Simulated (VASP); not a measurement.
Calculation: PBE GGA, VASP's PBE PAW potentials (set 64) (plane waves; VASP 6.6.1).

The input files of a VASP run:

### POSCAR
```
Al3Sc(100) slab
1
    4.1069835803     0.0000000000     0.0000000000
    0.0000000000     4.1069835803     0.0000000000
    0.0000000000     0.0000000000    27.3465004248
Sc Al
3 9
Direct
  0.0000000000   0.0000000000   0.3122710000
  0.0000000000   0.0000000000   0.4624540000
  0.0000000000   0.0000000000   0.6126370000
  0.5000000000   0.5000000000   0.3122710000
  0.0000000000   0.5000000000   0.3873630000
  0.5000000000   0.0000000000   0.3873630000
  0.5000000000   0.5000000000   0.4624540000
  0.0000000000   0.5000000000   0.5375460000
  0.5000000000   0.0000000000   0.5375460000
  0.5000000000   0.5000000000   0.6126370000
  0.0000000000   0.5000000000   0.6877290000
  0.5000000000   0.0000000000   0.6877290000
```

INCAR:
```
SYSTEM = Al3Sc(100) slab
PREC = Normal; ENCUT = 400; LREAL = .FALSE.
LASPH = .TRUE.
EDIFF = 1E-5; NELM = 100; NELMIN = 4
ALGO = Normal; LMAXMIX = 4
ISMEAR = 1; SIGMA = 0.1
GGA = PE
IBRION = 2; NSW = 50; ISIF = 2
EDIFFG = -0.03
LWAVE = .TRUE.; LCHARG = .FALSE.
DIPOL = 0.5 0.5 0.5
LDIPOL = .TRUE.; IDIPOL = 3
```

File KPOINTS:
```
Automatic mesh
0
Gamma
7 7 1
0 0 0
```

POTCAR, in this order: Sc_sv Al (PBE.64 set). Program: vasp_std.

Output

**OUTCAR**
```
 ion  position               nearest neighbor table
   1  0.000  0.000  0.312-   4 2.90   4 2.90   4 2.90   4 2.90   5 2.90   6 2.90   6 2.90   5 2.90
  LATTYP: Found a simple tetragonal cell.
 ALAT       =     4.1069835803
 C/A-ratio  =     6.6585365853
 Subroutine PRICEL returns:
 Original cell was already a primitive cell.
 Subroutine GETGRP returns: Found  8 space group operations
The static configuration has the point symmetry C_4v.
The dynamic configuration has the point symmetry C_4v.
 Subroutine INISYM returns: Found  8 space group operations
 Subroutine IBZKPT returns following result:
 Found     10 irreducible k-points:

 Following reciprocal coordinates:
            Coordinates               Weight
  0.000000  0.000000  0.000000      1.000000
  0.142857  0.000000  0.000000      4.000000
  0.285714  0.000000  0.000000      4.000000
  0.428571  0.000000  0.000000      4.000000
  0.142857  0.142857  0.000000      4.000000
  0.285714  0.142857  0.000000      8.000000
  0.428571  0.142857  0.000000      8.000000
  0.285714  0.285714  0.000000      4.000000
  0.428571  0.285714  0.000000      8.000000
  0.428571  0.428571  0.000000      4.000000
   k-points           NKPTS =     10   k-points in BZ     NKDIM =     10   number of bands    NBANDS=     37
   number of dos      NEDOS =    301   number of ions     NIONS =     12
   total plane-waves  NPLWV =  56000
   dimension x,y,z NGX =    20 NGY =   20 NGZ =  140
   dimension x,y,z NGXF=    40 NGYF=   40 NGZF=  280
   ions per type =               3   9
   PREC   = normal    normal or accurate (medium, high low for compatibility)
   ISTART =      0    job   : 0-new  1-cont  2-samecut
   ICHARG =      2    charge: 1-file 2-atom 10-const
   ISPIN  =      1    spin polarized calculation?
   LNONCOLLINEAR =      F non collinear calculations
   LSORBIT =      F    spin-orbit coupling
   INIWAV =      1    electr: 0-lowe 1-rand  2-diag
   ENCUT  =  400.0 eV  29.40 Ry    5.42 a.u.   6.70  6.70 44.60*2*pi/ulx,y,z
...
```

**OSZICAR**
```
       N       E                     dE             d eps       ncg     rms          rms(c)
DAV:   1     0.575426800869E+03    0.57543E+03   -0.22490E+04   972   0.106E+03
DAV:   2    -0.149719619942E+02   -0.59040E+03   -0.58247E+03  1068   0.472E+02
DAV:   3    -0.582279440737E+02   -0.43256E+02   -0.41761E+02  1192   0.139E+02
DAV:   4    -0.603246358114E+02   -0.20967E+01   -0.20527E+01  1248   0.272E+01
DAV:   5    -0.603938106980E+02   -0.69175E-01   -0.68042E-01  1280   0.494E+00    0.146E+01
DAV:   6    -0.585207745574E+02    0.18730E+01   -0.46496E+01  1120   0.346E+01    0.900E+00
DAV:   7    -0.825790568177E+02   -0.24058E+02   -0.22421E+02  1216   0.726E+01    0.149E+01
DAV:   8    -0.556432496656E+02    0.26936E+02   -0.12772E+02  1264   0.464E+01    0.678E+00
DAV:   9    -0.552552081534E+02    0.38804E+00   -0.19383E+01  1168   0.221E+01    0.387E+00
DAV:  10    -0.551062170031E+02    0.14899E+00   -0.24028E+00  1160   0.717E+00    0.174E+00
DAV:  11    -0.550413635742E+02    0.64853E-01   -0.23742E-01  1232   0.251E+00    0.929E-01
DAV:  12    -0.550187782568E+02    0.22585E-01   -0.10201E-01  1184   0.156E+00    0.337E-01
DAV:  13    -0.550115460064E+02    0.72323E-02   -0.60015E-02  1160   0.109E+00    0.190E-01
DAV:  14    -0.550112157073E+02    0.33030E-03   -0.77750E-03  1176   0.428E-01    0.151E-01
DAV:  15    -0.550111514479E+02    0.64259E-04   -0.18861E-03  1152   0.225E-01    0.113E-01
DAV:  16    -0.550114424857E+02   -0.29104E-03   -0.27183E-03  1040   0.232E-01    0.817E-02
DAV:  17    -0.550114121551E+02    0.30331E-04   -0.10387E-03  1072   0.168E-01    0.316E-02
DAV:  18    -0.550117248134E+02   -0.31266E-03   -0.40996E-04  1016   0.879E-02    0.230E-02
DAV:  19    -0.550120065676E+02   -0.28175E-03   -0.11304E-04   824   0.500E-02    0.134E-02
DAV:  20    -0.550121384328E+02   -0.13187E-03   -0.47940E-05   768   0.407E-02    0.925E-03
DAV:  21    -0.550122330605E+02   -0.94628E-04   -0.16541E-05   624   0.308E-02    0.600E-03
DAV:  22    -0.550122807641E+02   -0.47704E-04   -0.10982E-05   624   0.195E-02    0.451E-03
DAV:  23    -0.550123101706E+02   -0.29406E-04   -0.61020E-06   592   0.168E-02    0.452E-03
DAV:  24    -0.550123401789E+02   -0.30008E-04   -0.37992E-06   584   0.157E-02    0.236E-03
DAV:  25    -0.550123654973E+02   -0.25318E-04   -0.82461E-06   606   0.129E-02    0.295E-03
DAV:  26    -0.550123868560E+02   -0.21359E-04   -0.14830E-06   560   0.924E-03    0.168E-03
DAV:  27    -0.550123975134E+02   -0.10657E-04   -0.76417E-07   526   0.568E-03    0.113E-03
DAV:  28    -0.550124107660E+02   -0.13253E-04   -0.15197E-06   534   0.609E-03    0.134E-03
DAV:  29    -0.550124142447E+02   -0.34787E-05   -0.50084E-07   521   0.507E-03
   1 F= -.55012414E+02 E0= -.55013731E+02  d E =-.550124E+02
       N       E                     dE             d eps       ncg     rms          rms(c)
DAV:   1    -0.550229077105E+02   -0.10497E-01   -0.71287E-01   925   0.830E+00    0.131E-01
DAV:   2    -0.550259909722E+02   -0.30833E-02   -0.34720E-02  1094   0.121E+00    0.138E-01
DAV:   3    -0.550264878188E+02   -0.49685E-03   -0.33907E-02  1232   0.692E-01    0.135E-01
DAV:   4    -0.550250717182E+02    0.14161E-02   -0.10451E-02  1144   0.388E-01    0.562E-02
DAV:   5    -0.550251230860E+02   -0.51368E-04   -0.74930E-04  1008   0.127E-01    0.408E-02
DAV:   6    -0.550250773564E+02    0.45730E-04   -0.29450E-04  1008   0.103E-01    0.180E-02
DAV:   7    -0.550250807747E+02   -0.34182E-05   -0.34394E-05   792   0.405E-02
   2 F= -.55025081E+02 E0= -.55026316E+02  d E =-.126665E-01
       N       E                     dE             d eps       ncg     rms          rms(c)
DAV:   1    -0.550265666445E+02   -0.14893E-02   -0.25918E+00   900   0.158E+01    0.250E-01
DAV:   2    -0.550396976493E+02   -0.13131E-01   -0.14296E-01  1112   0.240E+00    0.305E-01
DAV:   3    -0.550386615821E+02    0.10361E-02   -0.13829E-01  1232   0.139E+00    0.245E-01
DAV:   4    -0.550344050069E+02    0.42566E-02   -0.29954E-02  1104   0.692E-01    0.116E-01
DAV:   5    -0.550345947362E+02   -0.18973E-03   -0.25733E-03  1080   0.230E-01    0.808E-02
DAV:   6    -0.550344324656E+02    0.16227E-03   -0.10600E-03  1112   0.191E-01    0.358E-02
DAV:   7    -0.550344440437E+02   -0.11578E-04   -0.13703E-04  1096   0.746E-02    0.228E-02
DAV:   8    -0.550344438153E+02    0.22845E-06   -0.14913E-05   544   0.262E-02
   3 F= -.55034444E+02 E0= -.55035434E+02  d E =-.220296E-01
       N       E                     dE             d eps       ncg     rms          rms(c)
DAV:   1    -0.550341678968E+02    0.27615E-03   -0.85461E-01   900   0.129E+01    0.128E-01
DAV:   2    -0.550379620181E+02   -0.37941E-02   -0.41841E-02   913   0.137E+00    0.633E-02
DAV:   3    -0.550380846016E+02   -0.12258E-03   -0.22308E-03  1184   0.340E-01    0.538E-02
DAV:   4    -0.550382917809E+02   -0.20718E-03   -0.38132E-03  1176   0.234E-01    0.618E-02
DAV:   5    -0.550380570024E+02    0.23478E-03   -0.24980E-03  1024   0.188E-01    0.304E-02
DAV:   6    -0.550380442600E+02    0.12742E-04   -0.24356E-04   936   0.867E-02    0.139E-02
DAV:   7    -0.550380445833E+02   -0.32335E-06   -0.56182E-05   792   0.376E-02
   4 F= -.55038045E+02 E0= -.55039048E+02  d E =-.360077E-02
       N       E                     dE             d eps       ncg     rms          rms(c)
DAV:   1    -0.550315786193E+02    0.64656E-02   -0.18472E+00   900   0.189E+01    0.188E-01
DAV:   2    -0.550399373990E+02   -0.83588E-02   -0.92116E-02   953   0.204E+00    0.103E-01
DAV:   3    -0.550411590593E+02   -0.12217E-02   -0.16273E-02  1240   0.644E-01    0.136E-01
DAV:   4    -0.550401720026E+02    0.98706E-03   -0.17409E-02  1208   0.478E-01    0.686E-02
DAV:   5    -0.550400060221E+02    0.16598E-03   -0.24281E-03  1088   0.213E-01    0.487E-02
DAV:   6    -0.550399906507E+02    0.15371E-04   -0.34264E-04  1027   0.114E-01    0.218E-02
DAV:   7    -0.550399942731E+02   -0.36224E-05   -0.80750E-05   960   0.464E-02
   5 F= -.55039994E+02 E0= -.55040993E+02  d E =-.555046E-02
       N       E                     dE             d eps       ncg     rms          rms(c)
DAV:   1    -0.550399669713E+02    0.23679E-04   -0.10115E-01   900   0.442E+00    0.361E-02
DAV:   2    -0.550404513052E+02   -0.48433E-03   -0.50508E-03  1072   0.484E-01    0.406E-02
DAV:   3    -0.550404505160E+02    0.78922E-06   -0.25674E-03  1171   0.219E-01    0.317E-02
DAV:   4    -0.550403717768E+02    0.78739E-04   -0.74350E-04   920   0.105E-01    0.136E-02
DAV:   5    -0.550403725621E+02   -0.78529E-06   -0.48686E-05   742   0.433E-02
   6 F= -.55040373E+02 E0= -.55041333E+02  d E =-.378289E-03
```

**OUTCAR**
```
------------------------ aborting loop because EDIFF is reached ----------------------------------------
  FORCE on cell =-STRESS in cart. coord.  units (eV):
  Direction    XX          YY          ZZ          XY          YZ          ZX
  --------------------------------------------------------------------------------------
  Total       -3.5958208     -3.5958208      0.4134986      0.0000000      0.0000000      0.0000000
  in kB      -12.4899566    -12.4899566      1.4362726      0.0000000      0.0000000      0.0000000
  external PRESSURE =      -7.8478802 kB  Pullay stress =       0.0000000 kB
  volume of cell :      461.26
      direct lattice vectors                 reciprocal lattice vectors
     4.106983580  0.000000000  0.000000000     0.243487703  0.000000000  0.000000000
     0.000000000  4.106983580  0.000000000     0.000000000  0.243487703  0.000000000
     0.000000000  0.000000000 27.346500425     0.000000000  0.000000000  0.036567750
 POSITION                                       TOTAL-FORCE (eV/Angst)
 -----------------------------------------------------------------------------------
      0.00000      4.10698      8.51230        -0.000000     -0.000000     -0.009204
      4.10698      4.10698     12.63045         0.000000     -0.000000      0.003210
      0.00000      4.10698     16.73615        -0.000000      0.000000      0.011979
      2.05349      2.05349      8.61167        -0.000000     -0.000000     -0.025146
      0.00000      2.05349     10.55670         0.000000     -0.000000     -0.007386
      2.05349      4.10698     10.55670        -0.000000     -0.000000     -0.007386
      2.05349      2.05349     12.64892        -0.000000     -0.000000     -0.024515
      4.10698      2.05349     14.68892        -0.000000      0.000000      0.008094
      2.05349      4.10698     14.68892        -0.000000     -0.000000      0.008094
      2.05349      2.05349     16.77610        -0.000000     -0.000000      0.004935
      0.00000      2.05349     18.83609        -0.000000      0.000000      0.018663
      2.05349      4.10698     18.83609        -0.000000     -0.000000      0.018663
 -----------------------------------------------------------------------------------
    total drift:                               -0.000000     -0.000000     -0.002577
  FREE ENERGIE OF THE ION-ELECTRON SYSTEM (eV)
  ---------------------------------------------------
  free  energy   TOTEN  =       -55.0403725621 eV

  energy  without entropy=      -55.0432552517  energy(sigma->0) =      -55.04133346

 reached required accuracy - stopping structural energy minimisation
```
(Selected blocks of OUTCAR.)

CONTCAR:
```
Al3Sc(100) slab
   1.00000000000000
     4.1069835802999997    0.0000000000000000    0.0000000000000000
     0.0000000000000000    4.1069835802999997    0.0000000000000000
     0.0000000000000000    0.0000000000000000   27.3465004247999985
  Sc              Al
     3     9
Direct
     0.0000000000000000    1.0000000000000000    0.3112755327251890
     1.0000000000000000    1.0000000000000000    0.4618669762542471
     0.0000000000000000    1.0000000000000000    0.6120034223470331
     0.5000000000000000    0.5000000000000000    0.3149093737079637
     0.0000000000000000    0.5000000000000000    0.3860346854738505
     0.5000000000000000    1.0000000000000000    0.3860346854738505
     0.5000000000000000    0.5000000000000000    0.4625426775398819
     1.0000000000000000    0.5000000000000000    0.5371407577042494
     0.5000000000000000    1.0000000000000000    0.5371407577042494
     0.5000000000000000    0.5000000000000000    0.6134640636793275
     0.0000000000000000    0.5000000000000000    0.6887935336950792
     0.5000000000000000    1.0000000000000000    0.6887935336950792
```

The cell is a thin slab with vacuum, built from Al3Sc (L1_2): (100) face.
